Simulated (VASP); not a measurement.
# Mg₆NiSi: restarted molecular dynamics, 2 variants

Mg₆NiSi, Amm2 (no. 38), 8 atoms in the cell. PBE, molecular dynamics; PAW potentials Ni, Si, Mg (PBE set).

| Restart from | Temperature at the end (K) | The same without a restart (K) | Potential energy at the end (eV/atom) | The same without a restart (eV/atom) | Electronic steps in the first step after the restart | Time (s) |
|---|---|---|---|---|---|---|
| CONTCAR with velocities, WAVECAR read | 672.0 | 672.0 | -2.42766 | -2.42766 | 4 | 193 |
| CONTCAR with velocities, no WAVECAR | 672.0 | 672.0 | -2.42766 | -2.42766 | 19 | 207 |

Limits: 120 fs of 8 atoms are too short for converged averages; the cell is only 4.7 Å across, so each atom moves in step with near copies of itself.

## Input of the first row

INCAR.step1:
```
GGA = PE
PREC = Normal
ENCUT = 270
EDIFF = 1E-6
NELMIN = 4
NELM = 60
ALGO = Fast
LREAL = Auto
LASPH = T
ISMEAR = -1
SIGMA = 0.05
ISYM = 0
LWAVE = T
LCHARG = F
ISPIN = 2
MAGMOM = 1 0 0 0 0 0 0 0
IBRION = 0
NSW = 30
POTIM = 2.0
TEBEG = 600
ISIF = 2
RANDOM_SEED = 78705 0 0
MDALGO = 4
NHC_NCHAINS = 3
NHC_PERIOD = 30
KPAR = 2
```

INCAR.step2, as INCAR.step1 but for:
```
- LWAVE = T
+ LWAVE = F
```

KPOINTS:
```
k-points
0
Gamma
  3 2 2
```

POSCAR.step1:
```
Mg6SiNi
1.0
    4.6701100000      0.0000000000      0.0000000000
    0.0000000000      3.0672875000      5.2321035000
    0.0000000000     -3.0672875000      5.2321035000
Ni Si Mg
1 1 6
Direct
    0.0000000000      0.8166250000      0.8166250000
    0.5000000000      0.6783400000      0.6783400000
    0.5000000000      0.1673080000      0.1673080000
    0.5000000000      0.6727330000      0.1441070000
    0.5000000000      0.1441070000      0.6727330000
    0.0000000000      0.3368880000      0.3368880000
    0.0000000000      0.8333260000      0.3506740000
    0.0000000000      0.3506740000      0.8333260000
```

Commands (each step's output is kept before the next begins):
```
cat potpaw_PBE.64/Ni/POTCAR potpaw_PBE.64/Si/POTCAR potpaw_PBE.64/Mg/POTCAR > POTCAR
cp INCAR.step1 INCAR
cp POSCAR.step1 POSCAR
mpirun -np 2 vasp_std > vasp.out
cp CONTCAR POSCAR
cp INCAR.step2 INCAR
mpirun -np 2 vasp_std > vasp.out
```

Changes of the last row against the first:
```
(step 1)
- LWAVE = True
+ LWAVE = False
```

VASP 6.6.1 took 193 s on 2 cores (Intel Xeon 6975P-C (Granite Rapids)), a shared host.
